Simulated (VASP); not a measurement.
# Sn3Te2Se (P4/mmm) in VASP: relaxation of cell and atoms with PBE

Aim: the relaxation of cell and atoms of Sn3Te2Se with PBE.

Everything below comes from runs of VASP 6.6.1. Logs are shortened: lines on timing, memory, paths and dates and some standing lists are left out, and cuts for length are marked.

## (1) The cell of the first run

Symmetry: P4/mmm, No. 123, tetragonal system. Conventional cell: a = 5.998 Å, b = 5.998 Å, c = 5.969 Å, α = 90.00°, β = 90.00°, γ = 90.00°. Sn (site symmetry mmm) has 2 Te at 2.98 Å and 2 Sn at 3.00 Å within 3.9 Å. Sn (site symmetry 4/mmm) has 2 Se at 2.98 Å and 4 Sn at 3.00 Å within 3.9 Å. Within 3.9 Å of Te (site symmetry mmm) lie 2 Sn at 2.98 Å and 2 Se at 3.00 Å. Se (site symmetry 4/mmm) has 2 Sn at 2.98 Å and 4 Te at 3.00 Å within 3.9 Å.

The cell was generated, and may not be a known phase.

## (2) Relaxation of cell and atoms, PBE

INCAR reads:

```
PREC = Accurate
ENCUT = 500
EDIFF = 1E-7
ISMEAR = 0
SIGMA = 0.1
LREAL = F
LASPH = T
NELM = 120
ALGO = Normal
ISIF = 3
LWAVE = F
LCHARG = F
GGA = PE
IBRION = 2
NSW = 100
EDIFFG = -0.01
GGA_COMPAT = F
NELMIN = 4
```

KPOINTS reads:

```
Automatic mesh
0
Gamma
  6 6 6
```

POSCAR reads:

```
Sn3Te2Se
1.0
    5.9977486992      0.0000000000      0.0000000000
    0.0000000000      5.9977486992      0.0000000000
    0.0000000000      0.0000000000      5.9690185604
Sn Te Se
3 2 1
Direct
    0.0000000000      0.5000000000      0.0000000000
    0.5000000000      0.0000000000      0.0000000000
    0.0000000000      0.0000000000      0.0000000000
    0.0000000000      0.5000000000      0.5000000000
    0.5000000000      0.0000000000      0.5000000000
    0.0000000000      0.0000000000      0.5000000000
```

Potentials or basis: VASP PAW PBE potentials, release 64 (Sn_d, Te, Se).

Command:

```sh
cat potpaw_PBE.64/Sn_d/POTCAR potpaw_PBE.64/Te/POTCAR potpaw_PBE.64/Se/POTCAR > POTCAR
mpirun -np 1 vasp_std > vasp.out
```

OUTCAR:

```text
PREC = Accurate
   ENCUT = 500
   EDIFF = 1E-7
   ISMEAR = 0
   LREAL = F
   LASPH = T
   NELM = 120
   ISIF = 3
   GGA = PE
   IBRION = 2
   NSW = 100
   EDIFFG = -0.01
   NELMIN = 4

 ion  position               nearest neighbor table
   1  0.000  0.500  0.000-   4 2.98   4 2.98   3 3.00   3 3.00
   2  0.500  0.000  0.000-   5 2.98   5 2.98   3 3.00   3 3.00
   3  0.000  0.000  0.000-   6 2.98   6 2.98   1 3.00   2 3.00   1 3.00   2 3.00
   4  0.000  0.500  0.500-   1 2.98   1 2.98   6 3.00   6 3.00
   5  0.500  0.000  0.500-   2 2.98   2 2.98   6 3.00   6 3.00
   6  0.000  0.000  0.500-   3 2.98   3 2.98   5 3.00   4 3.00   4 3.00   5 3.00

  LATTYP: Found a simple tetragonal cell.
 ALAT       =     5.9977486992
 C/A-ratio  =     0.9952098462

  Lattice vectors:

 A1 = (   5.9977486992,   0.0000000000,   0.0000000000)
 A2 = (   0.0000000000,   5.9977486992,   0.0000000000)
 A3 = (   0.0000000000,   0.0000000000,   5.9690185604)

Analysis of symmetry for initial positions (statically):
=====================================================================
 Subroutine PRICEL returns:
 Original cell was already a primitive cell.

 Routine SETGRP: Setting up the symmetry group for a
 simple tetragonal supercell.

 Subroutine GETGRP returns: Found 16 space group operations
 (whereof 16 operations were pure point group operations)
 out of a pool of 16 trial point group operations.

The static configuration has the point symmetry D_4h.

Analysis of symmetry for dynamics (positions and initial velocities):
=====================================================================
 Subroutine PRICEL returns:
 Original cell was already a primitive cell.

 Routine SETGRP: Setting up the symmetry group for a
 simple tetragonal supercell.

 Subroutine GETGRP returns: Found 16 space group operations
 (whereof 16 operations were pure point group operations)
 out of a pool of 16 trial point group operations.

The dynamic configuration has the point symmetry D_4h.

 Subroutine INISYM returns: Found 16 space group operations
 (whereof 16 operations are pure point group operations),
 and found     1 'primitive' translations

----------------------------------------------------------------------------------------

                                     Primitive cell

  volume of cell :     214.7234

[... 103 lines left out ...]
   ISYM   =      2    0-nonsym 1-usesym 2-fastsym
   POTIM  = 0.5000    time-step for ionic-motion
   TEBEG  =    0.0;   TEEND  =   0.0 temperature during run
   PSTRESS=    0.0 pullay stress
   NELECT =      60.0000    total number of electrons
   NUPDOWN=      -1.0000    fix difference up-down
   EMIN   =  10.00;   EMAX   =-10.00  energy-range for DOS
   EFERMI =   0.00;   METHOD = LEGACY
   ISMEAR =     0;   SIGMA  =   0.10  broadening in eV -4-tet -1-fermi 0-gaus
   EFERMI_NEDOS =   21; number of points for ismear=-14 and -15
   IALGO  =     38    algorithm
   IMIX   =      4    mixing-type and parameters
     AMIX     =   0.40;   BMIX     =  1.00
     AMIX_MAG =   1.60;   BMIX_MAG =  1.00
  volume/ion in A,a.u.               =      35.79       241.50
  Fermi-wavevector in a.u.,A,eV,Ry     =   1.070283  2.022542 15.585561  1.145506
  Thomas-Fermi vector in A             =   2.205989
   LORBIT       =      0    0 simple, 1 ext, 2 COOP (PROOUT), +10 PAW based schemes
   GGA     = PE    functional components
   LHFCALC =     F    Hartree Fock is set to
   AEXX    =    0.0000 exact exchange contribution
   IVDW    =     0    specifies the selected vdW correction
   LEPSILON=     F    determine dielectric tensor
   LRPA    =     F    only Hartree local field effects (RPA)
 conjugate gradient relaxation of ions
 non-spin polarized calculation
 Gauss-broadening in eV      SIGMA  =   0.10
  energy-cutoff  :      500.00
  volume of cell :      214.72
 maximum number of plane-waves:      5504
 NGX is ok and might be reduce to    48
   NGX = 21   NGY = 21   NGZ = 21

--------------------------------------- Ionic step        1  -------------------------------------------

 number of electron      59.9999998 magnetization

 Free energy of the ion-electron system (eV)
  ---------------------------------------------------
  ext. energy  EPLUGINS =         0.00000000
  ---------------------------------------------------
  free energy    TOTEN  =       -20.39537029 eV

  energy without entropy =      -20.37375818  energy(sigma->0) =      -20.38456424

------------------------ aborting loop because EDIFF is reached ----------------------------------------

  FORCE on cell =-STRESS in cart. coord.  units (eV):
  Direction    XX          YY          ZZ          XY          YZ          ZX
  --------------------------------------------------------------------------------------
  -------------------------------------------------------------------------------------
  Total       -0.0550281     -0.0550281      0.5879027      0.0000000      0.0000000      0.0000000
  in kB       -0.4105966     -0.4105966      4.3866860      0.0000000      0.0000000      0.0000000
  external PRESSURE =       1.1884976 kB  Pullay stress =       0.0000000 kB
[... 147 lines left out ...]
--------------------------------------- Ionic step        5  -------------------------------------------

 number of electron      59.9999997 magnetization

 Free energy of the ion-electron system (eV)
  ---------------------------------------------------
  ext. energy  EPLUGINS =         0.00000000
  ---------------------------------------------------
  free energy    TOTEN  =       -20.39712723 eV

  energy without entropy =      -20.37632799  energy(sigma->0) =      -20.38672761

 E-fermi :   4.4431     XC(G=0):  -8.5699

 val. band max:        4.4413989310   @ k =   0.5000   0.3333   0.1667
 cond. band min:       4.4556124607   @ k =   0.3333   0.3333   0.0000
 fundamental gap:      0.0142135297
 Fermi energy:         4.4430863361

 k-point     1 :       0.0000    0.0000    0.0000
  band No.  band energies     occupation
      1     -17.3746      2.00000
      2     -17.3087      2.00000
      3     -17.2182      2.00000
      4     -17.1985      2.00000
      5     -17.1985      2.00000
      6     -17.1588      2.00000
[... 925 lines left out ...]
     35       6.6935      0.00000
     36       7.2527      0.00000

 [... further k-points ...]

------------------------ aborting loop because EDIFF is reached ----------------------------------------

  FORCE on cell =-STRESS in cart. coord.  units (eV):
  Direction    XX          YY          ZZ          XY          YZ          ZX
  --------------------------------------------------------------------------------------
  -------------------------------------------------------------------------------------
  Total        0.0108892      0.0108892     -0.0017726      0.0000000      0.0000000      0.0000000
  in kB        0.0813463      0.0813463     -0.0132421      0.0000000      0.0000000      0.0000000
  external PRESSURE =       0.0498169 kB  Pullay stress =       0.0000000 kB
[... 21 lines left out ...]
  FREE ENERGIE OF THE ION-ELECTRON SYSTEM (eV)
  ---------------------------------------------------
  free  energy   TOTEN  =       -20.3971272343 eV

  energy  without entropy=      -20.3763279856  energy(sigma->0) =      -20.38672761

 reached required accuracy - stopping structural energy minimisation
```

It took 36 min on 1 thread of Intel Xeon 8259CL, shared host; peak memory 0.52 GiB.

What came out:

```yaml
Free_energy: -20.3971 eV
Relaxed_volume: 35.75 Å³/atom
Relaxed_cell: a = 5.978 Å, b = 5.978 Å, c = 6.002 Å, α = 90.00°, β = 90.00°, γ = 90.00°
Space_group_after_relaxing_to_0.1_Å: P4/mmm (No. 123)
Energy_gained_by_relaxing: 0.3 meV/atom
Ionic_steps: 5
Pressure_after_relaxing: 0.0 GPa
Band_gap_on_the_k_mesh: zero (bands 30 and 31 overlap by 0.78 eV)
```

The path:
```csv
step,energy change (eV),largest force (eV/Å),pressure (GPa),volume (Å³)
1,0.0000,0.0000,0.12,214.72
2,-0.0013,0.0000,-0.10,215.55
3,-0.0013,0.0000,-0.09,215.50
4,-0.0017,0.0000,-0.05,215.00
5,-0.0018,0.0000,0.00,214.47
```

Final structure:
```yaml
crystal:
  lattice:
    - [5.97775, 0.00000, 0.00000]
    - [0.00000, 5.97775, 0.00000]
    - [0.00000, 0.00000, 6.00197]
  atoms:
    - { symbol: Sn, position: [0.00000, 0.50000, 0.00000] }
    - { symbol: Sn, position: [0.50000, 0.00000, 0.00000] }
    - { symbol: Sn, position: [0.00000, 0.00000, 0.00000] }
    - { symbol: Te, position: [0.00000, 0.50000, 0.50000] }
    - { symbol: Te, position: [0.50000, 0.00000, 0.50000] }
    - { symbol: Se, position: [0.00000, 0.00000, 0.50000] }
```

Levels at points of the mesh, in eV from the Fermi level:
```
           k point  band 27  band 28  band 29  band 30  band 31  band 32  band 33  band 34
(0.00, 0.00, 0.00)    -2.44    -2.44    -1.25    -1.25     1.91     1.91     2.79     2.79
(0.50, 0.00, 0.00)    -2.21    -1.87    -1.48    -1.31     1.01     1.13     2.65     2.78
(0.50, 0.50, 0.00)    -2.21    -1.55    -1.43    -0.36    -0.21     1.95     2.50     2.50
(0.00, 0.00, 0.50)    -0.96    -0.96    -0.56     0.33     1.03     1.03     1.05     1.81
(0.50, 0.00, 0.50)    -1.39    -1.00    -0.68    -0.06     0.07     0.27     0.59     1.27
(0.50, 0.50, 0.50)    -1.41    -1.31    -0.41    -0.41    -0.08     0.69     1.24     1.28
```

Caveat: semilocal functionals underestimate gaps, and a narrow one can read as zero; spin-orbit coupling is left out, which moves the levels of the heavy elements.
